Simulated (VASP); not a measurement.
Set up this calculation in VASP 6.6.1, as the native input.

| Property | Result |
| --- | --- |
| Task | density of states |
| Functional | LDA |
| Potentials or basis | VASP PAW LDA potentials, release 64 (Si, N, V_sv) |
| Cutoff | 520 eV |
| k mesh | 6 × 6 × 6 |
| Occupations | gaussian, width 0.0158 eV |
| Spin | no spin polarisation |
| Dipole correction | no |
| k mesh for the DOS | 9 × 9 × 9 |
| Occupations for the DOS | tetrahedron |
| Further INCAR settings | ALGO = Fast; EDIFF = 1e-07; NBANDS = 43 |

The system is VSiN3.

```
CELL_PARAMETERS angstrom
2.46665 4.27235 0.00000
-2.46665 4.27235 0.00000
0.00000 -2.84824 5.14941
ATOMIC_POSITIONS crystal
Si 0.25000 0.25000 0.75000
Si 0.75000 0.75000 0.25000
N 0.95000 0.25000 0.75000
N 0.55000 0.95000 0.75000
N 0.25000 0.55000 0.75000
N 0.05000 0.75000 0.25000
N 0.45000 0.05000 0.25000
N 0.75000 0.45000 0.25000
V 0.00000 0.00000 0.00000
V 0.50000 0.50000 0.50000
```

The cell was built by a generator and needn't be a form met in nature.

One way to write it, as run:

POSCAR

```
VSiN3
1.0
    2.4666472400      4.2723541900      0.0000000000
   -2.4666472400      4.2723541900      0.0000000000
    0.0000000000     -2.8482354600      5.1494075700
Si N V
2 6 2
Direct
    0.2500000000      0.2500000000      0.7500000000
    0.7500000000      0.7500000000      0.2500000000
    0.9500000000      0.2500000000      0.7500000000
    0.5500000000      0.9500000000      0.7500000000
    0.2500000000      0.5500000000      0.7500000000
    0.0500000000      0.7500000000      0.2500000000
    0.4500000000      0.0500000000      0.2500000000
    0.7500000000      0.4500000000      0.2500000000
    0.0000000000      0.0000000000      0.0000000000
    0.5000000000      0.5000000000      0.5000000000
```

INCAR.step1

```
SYSTEM = VSiN3
PREC = Accurate ; ENCUT = 520
EDIFF = 1E-7 ; ISMEAR = 0
SIGMA = 0.0158 ; LREAL = .False.
LASPH = .True. ; NELM = 100
ALGO = Fast ; ISIF = 2
LWAVE = .False. ; LCHARG = .True.
LMAXMIX = 4 ; GGA = CA
NBANDS = 43
```

KPOINTS.step1

```
Automatic mesh
0
Gamma
  6 6 6
  0 0 0
```

INCAR.step2

```
SYSTEM = VSiN3
PREC = Accurate ; ENCUT = 520
EDIFF = 1E-7 ; ISMEAR = -5
SIGMA = 0.0158 ; LREAL = .False.
LASPH = .True. ; NELM = 100
ALGO = Fast ; ISIF = 2
LWAVE = .False. ; LCHARG = .False.
LMAXMIX = 4 ; GGA = CA
LORBIT = 11 ; NBANDS = 43
NEDOS = 2001 ; ICHARG = 11
```

KPOINTS.step2

```
Automatic mesh
0
Gamma
  9 9 9
  0 0 0
```

Potentials or basis: VASP PAW LDA potentials, release 64 (Si, N, V_sv).

The run is started by

```bash
$ cat potpaw_LDA.64/Si/POTCAR potpaw_LDA.64/N/POTCAR potpaw_LDA.64/V_sv/POTCAR > POTCAR
$ cp INCAR.step1 INCAR
$ cp KPOINTS.step1 KPOINTS
$ mpirun -np 1 vasp_std > vasp.out
$ cp INCAR.step2 INCAR
$ cp KPOINTS.step2 KPOINTS
$ mpirun -np 1 vasp_std > vasp.out
```

Results of the run:

The valence electrons inside the program's atomic spheres are Si 2.24; N 3.81; V 11.12.

Caveat: the run has no spin polarisation.

It took 8.5 min on 1 thread of Intel(R) Xeon(R) 6975P-C (Granite Rapids), on a shared host, peak memory 0.4 GiB.
